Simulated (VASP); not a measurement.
OSZICAR of a VASP run on Ge₉H₄:

OSZICAR:
```
       N       E                     dE             d eps       ncg     rms          rms(c)
DAV:   1     0.176687895552E+03    0.17669E+03   -0.10931E+04   810   0.806E+02
DAV:   2    -0.352954416650E+02   -0.21198E+03   -0.20723E+03  1136   0.161E+02
DAV:   3    -0.535058224187E+02   -0.18210E+02   -0.18109E+02  1006   0.552E+01
DAV:   4    -0.539309103781E+02   -0.42509E+00   -0.42403E+00  1137   0.924E+00
DAV:   5    -0.539408152243E+02   -0.99048E-02   -0.98987E-02  1089   0.124E+00    0.844E+00
DAV:   6    -0.530302504058E+02    0.91056E+00   -0.54766E-01  1040   0.440E+00    0.498E+00
DAV:   7    -0.526695113722E+02    0.36074E+00   -0.17485E+00   960   0.592E+00    0.917E-01
DAV:   8    -0.526544737823E+02    0.15038E-01   -0.20327E-01  1009   0.246E+00    0.478E-01
DAV:   9    -0.526560704093E+02   -0.15966E-02   -0.33119E-02   990   0.787E-01    0.173E-01
DAV:  10    -0.526563006343E+02   -0.23022E-03   -0.25911E-03  1020   0.232E-01    0.911E-02
DAV:  11    -0.526559924289E+02    0.30821E-03   -0.92009E-04   998   0.134E-01    0.355E-02
DAV:  12    -0.526560935231E+02   -0.10109E-03   -0.42758E-04  1022   0.848E-02    0.232E-02
DAV:  13    -0.526565281749E+02   -0.43465E-03   -0.31788E-04   916   0.661E-02    0.119E-02
DAV:  14    -0.526567620180E+02   -0.23384E-03   -0.89294E-05   935   0.317E-02    0.672E-03
DAV:  15    -0.526568699188E+02   -0.10790E-03   -0.26870E-05   850   0.172E-02    0.446E-03
DAV:  16    -0.526570331142E+02   -0.16320E-03   -0.99365E-06   685   0.123E-02    0.249E-03
DAV:  17    -0.526571672646E+02   -0.13415E-03   -0.11611E-05   791   0.971E-03    0.150E-03
DAV:  18    -0.526572238181E+02   -0.56553E-04   -0.50335E-06   735   0.608E-03    0.941E-04
DAV:  19    -0.526572362039E+02   -0.12386E-04   -0.65371E-07   603   0.289E-03    0.421E-04
DAV:  20    -0.526572422714E+02   -0.60674E-05   -0.37441E-07   598   0.178E-03
   1 F= -.52657242E+02 E0= -.52657242E+02  d E =-.526572E+02
       N       E                     dE             d eps       ncg     rms          rms(c)
DAV:   1    -0.526616634369E+02   -0.44272E-02   -0.27180E-01   901   0.250E+00    0.184E-01
DAV:   2    -0.526634699465E+02   -0.18065E-02   -0.21385E-02  1086   0.632E-01    0.923E-02
DAV:   3    -0.526634314011E+02    0.38545E-04   -0.35617E-04  1110   0.834E-02    0.533E-02
DAV:   4    -0.526633999940E+02    0.31407E-04   -0.97121E-05  1008   0.420E-02    0.827E-03
DAV:   5    -0.526633971532E+02    0.28408E-05   -0.81689E-06   581   0.150E-02
   2 F= -.52663397E+02 E0= -.52663397E+02  d E =-.615488E-02
       N       E                     dE             d eps       ncg     rms          rms(c)
DAV:   1    -0.526638472711E+02   -0.44728E-03   -0.13171E-02   892   0.551E-01    0.406E-02
DAV:   2    -0.526639406161E+02   -0.93345E-04   -0.10151E-03  1089   0.138E-01    0.202E-02
DAV:   3    -0.526639450214E+02   -0.44054E-05   -0.15575E-05   770   0.179E-02    0.117E-02
DAV:   4    -0.526639521214E+02   -0.70999E-05   -0.57296E-06   652   0.104E-02
   3 F= -.52663952E+02 E0= -.52663952E+02  d E =-.670985E-02
       N       E                     dE             d eps       ncg     rms          rms(c)
DAV:   1    -0.526659408029E+02   -0.19958E-02   -0.36185E-02   833   0.101E+00    0.502E-02
DAV:   2    -0.526660305628E+02   -0.89760E-04   -0.12554E-03  1083   0.151E-01    0.242E-02
DAV:   3    -0.526660259601E+02    0.46027E-05   -0.48765E-05  1009   0.354E-02    0.125E-02
DAV:   4    -0.526660253101E+02    0.64996E-06   -0.12972E-05   573   0.152E-02
   4 F= -.52666025E+02 E0= -.52666025E+02  d E =-.207319E-02
       N       E                     dE             d eps       ncg     rms          rms(c)
DAV:   1    -0.526676627919E+02   -0.16368E-02   -0.22438E-01   833   0.252E+00    0.126E-01
DAV:   2    -0.526682254788E+02   -0.56269E-03   -0.78603E-03  1083   0.377E-01    0.606E-02
DAV:   3    -0.526681912256E+02    0.34253E-04   -0.29660E-04  1041   0.873E-02    0.315E-02
DAV:   4    -0.526681831431E+02    0.80824E-05   -0.87688E-05   982   0.378E-02
   5 F= -.52668183E+02 E0= -.52668183E+02  d E =-.423102E-02
       N       E                     dE             d eps       ncg     rms          rms(c)
DAV:   1    -0.526691160723E+02   -0.92485E-03   -0.50160E-02   837   0.120E+00    0.602E-02
DAV:   2    -0.526692550675E+02   -0.13900E-03   -0.19184E-03  1065   0.190E-01    0.276E-02
DAV:   3    -0.526692494636E+02    0.56039E-05   -0.69794E-05  1032   0.402E-02    0.139E-02
DAV:   4    -0.526692500992E+02   -0.63558E-06   -0.14489E-05   529   0.172E-02
   6 F= -.52669250E+02 E0= -.52669250E+02  d E =-.106696E-02
```

Question: Which electronic solver shows in the log?

Answer: It is blocked Davidson (ALGO = Normal, or the opening steps of other solvers). The INCAR had ALGO = Normal.

Question: Can the final energy be trusted as converged?

Answer: The calculation finished and met its thresholds. It stopped with EDIFF = 1E-5, NELM = 100, NSW = 60 and EDIFFG = -0.03 after 6 ionic steps (PBE GGA, plane waves, VASP's PBE PAW potentials (set 64)).

The cell is a thin slab with vacuum, built from Ge (diamond).
